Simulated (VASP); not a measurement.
# Ba2SrTi3O9 (an interface model) in VASP: single point with PBEsol

Aim: the single point of Ba2SrTi3O9 (an interface model) with PBEsol.

Program: VASP 6.6.1. These are calculated values, not measurements. Logs are shortened: lines on timing, memory, paths and dates and some standing lists are left out, and cuts for length are marked.

**1. The cell of the first run**

The cell holds layers of an interface, 15 atoms: a = 3.891 Å, b = 3.891 Å, c = 12.205 Å, α = 90.00°, β = 90.00°, γ = 90.00°.

**2. Single point, PBEsol**

INCAR reads:

```
ALGO = Normal ; EDIFF = 1E-6
ENCUT = 520 ; GGA = PS
GGA_COMPAT = False ; ISIF = 2
ISMEAR = -1 ; LASPH = True
LCHARG = False ; LREAL = False
LWAVE = False ; NBANDS = 73
NELM = 120 ; PREC = Accurate
SIGMA = 0.05
```

KPOINTS reads:

```
k-points
0
Gamma
  5 5 1
```

POSCAR reads:

```
Ba2SrTi3O9
1.0
    3.8914100000      0.0000000000      0.0000000000
    0.0000000000      3.8914100000      0.0000000000
    0.0000000000      0.0000000000     12.2048064170
Sr Ba Ti O
1 2 3 9
Direct
    0.0000000000      0.0000000000      0.0036070000
    0.0000000000      0.0000000000      0.3314760000
    0.0000000000      0.0000000000      0.6699390000
    0.5000000000      0.5000000000      0.1669590000
    0.5000000000      0.5000000000      0.5063600000
    0.5000000000      0.5000000000      0.8444340000
    0.5000000000      0.5000000000      0.9924760000
    0.5000000000      0.5000000000      0.3183250000
    0.5000000000      0.5000000000      0.6567320000
    0.0000000000      0.5000000000      0.1519130000
    0.0000000000      0.5000000000      0.4922730000
    0.0000000000      0.5000000000      0.8318110000
    0.5000000000      0.0000000000      0.1519130000
    0.5000000000      0.0000000000      0.4922730000
    0.5000000000      0.0000000000      0.8318110000
```

Potentials or basis: VASP PAW PBE potentials, release 64 (Sr_sv, Ba_sv, Ti_sv, O).

Launch:

```sh
cat potpaw_PBE.64/Sr_sv/POTCAR potpaw_PBE.64/Ba_sv/POTCAR potpaw_PBE.64/Ti_sv/POTCAR potpaw_PBE.64/O/POTCAR > POTCAR
mpirun -np 1 vasp_std > vasp.out
```

OUTCAR:

```text
EDIFF = 1E-6
   ENCUT = 520
   GGA = PS
   ISIF = 2
   ISMEAR = -1
   LASPH = True
   LREAL = False
   NELM = 120
   PREC = Accurate

 ion  position               nearest neighbor table
   1  0.000  0.000  0.004-  10 2.66  13 2.66  10 2.66  13 2.66   7 2.75   7 2.75   7 2.75   7 2.75
                            12 2.86  15 2.86  15 2.86  12 2.86   6 3.37   6 3.37   6 3.37   6 3.37
   2  0.000  0.000  0.331-   8 2.76   8 2.76   8 2.76   8 2.76  11 2.76  14 2.76  14 2.76  11 2.76
                            13 2.93  13 2.93  10 2.93  10 2.93   4 3.41   4 3.41   4 3.41   4 3.41
   3  0.000  0.000  0.670-   9 2.76   9 2.76   9 2.76   9 2.76  12 2.77  15 2.77  15 2.77  12 2.77
                            14 2.91  14 2.91  11 2.91  11 2.91   5 3.40   5 3.40   5 3.40   5 3.40
   4  0.500  0.500  0.167-   8 1.85  10 1.95  13 1.95  13 1.95  10 1.95   7 2.13   1 3.40   1 3.40
                             1 3.40   1 3.40   2 3.41   2 3.41   2 3.41   2 3.41
   5  0.500  0.500  0.506-   9 1.84  11 1.95  14 1.95  14 1.95  11 1.95   8 2.29   3 3.40   3 3.40
                             3 3.40   3 3.40   2 3.48   2 3.48   2 3.48   2 3.48
   6  0.500  0.500  0.844-   7 1.81  12 1.95  15 1.95  15 1.95  12 1.95   9 2.29   1 3.37   1 3.37
                             1 3.37   1 3.37   3 3.48   3 3.48   3 3.48   3 3.48
   7  0.500  0.500  0.992-   6 1.81   4 2.13   1 2.75   1 2.75   1 2.75   1 2.75
   8  0.500  0.500  0.318-   4 1.85   5 2.29   2 2.76   2 2.76   2 2.76   2 2.76
   9  0.500  0.500  0.657-   5 1.84   6 2.29   3 2.76   3 2.76   3 2.76   3 2.76
  10  0.000  0.500  0.152-   4 1.95   4 1.95   1 2.66   1 2.66   2 2.93   2 2.93
  11  0.000  0.500  0.492-   5 1.95   5 1.95   2 2.76   2 2.76   3 2.91   3 2.91
  12  0.000  0.500  0.832-   6 1.95   6 1.95   3 2.77   3 2.77   1 2.86   1 2.86
  13  0.500  0.000  0.152-   4 1.95   4 1.95   1 2.66   1 2.66   2 2.93   2 2.93
  14  0.500  0.000  0.492-   5 1.95   5 1.95   2 2.76   2 2.76   3 2.91   3 2.91
  15  0.500  0.000  0.832-   6 1.95   6 1.95   3 2.77   3 2.77   1 2.86   1 2.86

  LATTYP: Found a simple tetragonal cell.
 ALAT       =     3.8914100000
 C/A-ratio  =     3.1363455449

  Lattice vectors:

 A1 = (   3.8914100000,   0.0000000000,   0.0000000000)
 A2 = (   0.0000000000,   3.8914100000,   0.0000000000)
 A3 = (   0.0000000000,   0.0000000000,  12.2048064170)

Analysis of symmetry for initial positions (statically):
=====================================================================
 Subroutine PRICEL returns:
 Original cell was already a primitive cell.

 Routine SETGRP: Setting up the symmetry group for a
 simple tetragonal supercell.

 Subroutine GETGRP returns: Found  8 space group operations
 (whereof  8 operations were pure point group operations)
 out of a pool of 16 trial point group operations.

The static configuration has the point symmetry C_4v.

Analysis of symmetry for dynamics (positions and initial velocities):
=====================================================================
 Subroutine PRICEL returns:
 Original cell was already a primitive cell.

 Routine SETGRP: Setting up the symmetry group for a
 simple tetragonal supercell.

 Subroutine GETGRP returns: Found  8 space group operations
 (whereof  8 operations were pure point group operations)
 out of a pool of 16 trial point group operations.

The dynamic configuration has the point symmetry C_4v.

 Subroutine INISYM returns: Found  8 space group operations
 (whereof  8 operations are pure point group operations),
 and found     1 'primitive' translations

----------------------------------------------------------------------------------------

                                     Primitive cell

  volume of cell :     184.8183

  direct lattice vectors                    reciprocal lattice vectors
     3.891410000  0.000000000  0.000000000     0.256976263  0.000000000  0.000000000
     0.000000000  3.891410000  0.000000000     0.000000000  0.256976263  0.000000000
     0.000000000  0.000000000 12.204806417     0.000000000  0.000000000  0.081934933

  length of vectors
     3.891410000  3.891410000 12.204806417     0.256976263  0.256976263  0.081934933

  position of ions in fractional coordinates (direct lattice)
     0.000000000  0.000000000  0.003607000
     0.000000000  0.000000000  0.331476000
     0.000000000  0.000000000  0.669939000
     0.500000000  0.500000000  0.166959000
     0.500000000  0.500000000  0.506360000
     0.500000000  0.500000000  0.844434000
     0.500000000  0.500000000  0.992476000
     0.500000000  0.500000000  0.318325000
[... 42 lines left out ...]
     0.051395253  0.051395253  0.081934933

  Shift w.r.t. Gamma in fractional coordinates (k-lattice)
     0.000000000  0.000000000  0.000000000

 Subroutine IBZKPT returns following result:
 ===========================================

 Found      6 irreducible k-points:

 Following reciprocal coordinates:
            Coordinates               Weight
  0.000000  0.000000  0.000000      1.000000
  0.200000  0.000000  0.000000      4.000000
  0.400000  0.000000  0.000000      4.000000
  0.200000  0.200000  0.000000      4.000000
  0.400000  0.200000  0.000000      8.000000
  0.400000  0.400000  0.000000      4.000000
   k-points           NKPTS =      6   k-points in BZ     NKDIM =      6   number of bands    NBANDS=     73
   number of dos      NEDOS =    301   number of ions     NIONS =     15
   total plane-waves  NPLWV =  86400
   dimension x,y,z NGX =    30 NGY =   30 NGZ =   96
   dimension x,y,z NGXF=    60 NGYF=   60 NGZF=  192
   ions per type =               1   2   3   9
   NGX,Y,Z   is equivalent  to a cutoff of  12.82, 12.82, 13.08 a.u.
   NGXF,Y,Z  is equivalent  to a cutoff of  25.63, 25.63, 26.15 a.u.
 SYSTEM =  unknown system
   PREC   = accura    normal or accurate (medium, high low for compatibility)
   ISTART =      0    job   : 0-new  1-cont  2-samecut
   ICHARG =      2    charge: 1-file 2-atom 10-const
   ISPIN  =      1    spin polarized calculation?
   LNONCOLLINEAR =      F non collinear calculations
   LSORBIT =      F    spin-orbit coupling
   LASPH  =      T    aspherical Exc in radial PAW
   ENCUT  =  520.0 eV  38.22 Ry    6.18 a.u.   7.24  7.24 22.69*2*pi/ulx,y,z
   NELM   =    120;   NELMIN=  2; NELMDL= -5     # of ELM steps
   EDIFF  = 0.1E-05   stopping-criterion for ELM
   LREAL  =      F    real-space projection
   EDIFFG = 0.1E-04   stopping-criterion for IOM
   NSW    =      0    number of steps for IOM
   IBRION =     -1    ionic relax: 0-MD 1-quasi-New 2-CG
   NFREE  =      0    steps in history (QN), initial steepest desc. (CG)
   ISIF   =      2    stress and relaxation
   ISYM   =      2    0-nonsym 1-usesym 2-fastsym
   POTIM  = 0.5000    time-step for ionic-motion
   TEBEG  =    0.0;   TEEND  =   0.0 temperature during run
   PSTRESS=    0.0 pullay stress
   NELECT =     120.0000    total number of electrons
   NUPDOWN=      -1.0000    fix difference up-down
   EMIN   =  10.00;   EMAX   =-10.00  energy-range for DOS
   EFERMI =   0.00;   METHOD = LEGACY
   ISMEAR =    -1;   SIGMA  =   0.05  broadening in eV -4-tet -1-fermi 0-gaus
   EFERMI_NEDOS =   21; number of points for ismear=-14 and -15
   IALGO  =     38    algorithm
   IMIX   =      4    mixing-type and parameters
     AMIX     =   0.40;   BMIX     =  1.00
     AMIX_MAG =   1.60;   BMIX_MAG =  1.00
  volume/ion in A,a.u.               =      12.32        83.15
  Fermi-wavevector in a.u.,A,eV,Ry     =   1.417600  2.678875 27.342118  2.009589
  Thomas-Fermi vector in A             =   2.538813
   LORBIT       =      0    0 simple, 1 ext, 2 COOP (PROOUT), +10 PAW based schemes
   GGA     = PS    functional components
   LHFCALC =     F    Hartree Fock is set to
   AEXX    =    0.0000 exact exchange contribution
   IVDW    =     0    specifies the selected vdW correction
   LEPSILON=     F    determine dielectric tensor
   LRPA    =     F    only Hartree local field effects (RPA)
 non-spin polarized calculation
  energy-cutoff  :      520.00
  volume of cell :      184.82
 maximum number of plane-waves:      4988
 NGX is ok and might be reduce to    30
   NGX = 15   NGY = 15   NGZ = 45

 number of electron     120.0000035 magnetization

 Free energy of the ion-electron system (eV)
  ---------------------------------------------------
  ext. energy  EPLUGINS =         0.00000000
  ---------------------------------------------------
  free energy    TOTEN  =      -125.86214401 eV

  energy without entropy =     -125.86214401  energy(sigma->0) =     -125.86214401

 E-fermi :   4.9343     XC(G=0): -11.5938

 val. band max:        3.8687726128   @ k =   0.4000   0.4000   0.0000
 cond. band min:       5.8931958526   @ k =   0.0000   0.0000   0.0000
 fundamental gap:      2.0244232398
 Fermi energy:         4.9343478630

 k-point     1 :       0.0000    0.0000    0.0000
  band No.  band energies     occupation
      1     -52.1414      2.00000
      2     -52.1278      2.00000
      3     -52.1031      2.00000
      4     -28.6774      2.00000
      5     -28.5963      2.00000
      6     -28.5510      2.00000
[... 439 lines left out ...]
     71      10.4691      0.00000
     72      10.7161      0.00000
 [bands above 72 left out]

------------------------ aborting loop because EDIFF is reached ----------------------------------------

  FORCE on cell =-STRESS in cart. coord.  units (eV):
  Direction    XX          YY          ZZ          XY          YZ          ZX
  --------------------------------------------------------------------------------------
  -------------------------------------------------------------------------------------
  Total        5.3843173      5.3843173      1.8342818      0.0000000      0.0000000      0.0000000
  in kB       46.6762924     46.6762924     15.9012682      0.0000000      0.0000000      0.0000000
  external PRESSURE =      36.4179510 kB  Pullay stress =       0.0000000 kB

 VOLUME and BASIS-vectors are now :
 -----------------------------------------------------------------------------
  energy-cutoff  :      520.00
  volume of cell :      184.82
      direct lattice vectors                 reciprocal lattice vectors
     3.891410000  0.000000000  0.000000000     0.256976263  0.000000000  0.000000000
     0.000000000  3.891410000  0.000000000     0.000000000  0.256976263  0.000000000
     0.000000000  0.000000000 12.204806417     0.000000000  0.000000000  0.081934933

 POSITION                                       TOTAL-FORCE (eV/Angst)
 -----------------------------------------------------------------------------------
      0.00000      0.00000      0.04402        -0.000000     -0.000000     -0.020113
      0.00000      0.00000      4.04560        -0.000000     -0.000000     -0.050274
      0.00000      0.00000      8.17648        -0.000000     -0.000000     -0.034906
      1.94571      1.94571      2.03770        -0.000000     -0.000000     -0.064673
      1.94571      1.94571      6.18003        -0.000000     -0.000000     -0.054168
      1.94571      1.94571     10.30615        -0.000000      0.000000     -0.041867
      1.94571      1.94571     12.11298        -0.000000      0.000000      0.073041
      1.94571      1.94571      3.88510        -0.000000     -0.000000      0.041167
      1.94571      1.94571      8.01529         0.000000      0.000000      0.052406
      0.00000      1.94571      1.85407        -0.000000     -0.000000     -0.026412
      0.00000      1.94571      6.00810        -0.000000     -0.000000      0.023403
      0.00000      1.94571     10.15209        -0.000000     -0.000000      0.052702
      1.94571      0.00000      1.85407        -0.000000     -0.000000     -0.026412
      1.94571      0.00000      6.00810        -0.000000     -0.000000      0.023403
      1.94571      0.00000     10.15209        -0.000000     -0.000000      0.052702
 -----------------------------------------------------------------------------------
    total drift:                                0.000000      0.000000     -0.000439

  FREE ENERGIE OF THE ION-ELECTRON SYSTEM (eV)
  ---------------------------------------------------
  free  energy   TOTEN  =      -125.8621440145 eV

  energy  without entropy=     -125.8621440135  energy(sigma->0) =     -125.86214401
```

Wall time 4.8 min (1 thread of Intel Xeon 8259CL, shared host); peak memory 0.32 GiB.

Results:

```yaml
Free_energy: -125.8621 eV
Pressure: 3.6 GPa
Largest_force: 0.073 eV/Å
Band_gap_on_the_k_mesh: 2.02 eV, indirect (least direct gap 2.38 eV)
```

Forces in eV/Å, atoms in the order of the input:
```
Sr   0.000  0.000 -0.020
Ba   0.000  0.000 -0.050
Ba   0.000  0.000 -0.035
Ti   0.000  0.000 -0.065
Ti   0.000  0.000 -0.054
Ti   0.000  0.000 -0.042
O    0.000  0.000  0.073
O    0.000  0.000  0.041
O    0.000  0.000  0.052
O    0.000  0.000 -0.026
O    0.000  0.000  0.023
O    0.000  0.000  0.053
O    0.000  0.000 -0.026
O    0.000  0.000  0.023
O    0.000  0.000  0.053
```

Levels at points of the mesh, in eV from the valence-band top:
| k point | band 57 | band 58 | band 59 | band 60 | band 61 | band 62 | band 63 | band 64 |
| --- | --- | --- | --- | --- | --- | --- | --- | --- |
| (0.00, 0.00, 0.00) | -0.49 | -0.49 | -0.35 | -0.35 | 2.02 | 2.12 | 2.15 | 2.51 |

Caveat: the k points lie up to 0.51 Å⁻¹ apart; the PAW data sets were made with another functional, which shifts forces and pressure a little; spin-orbit coupling is left out, which moves the levels of the heavy elements.
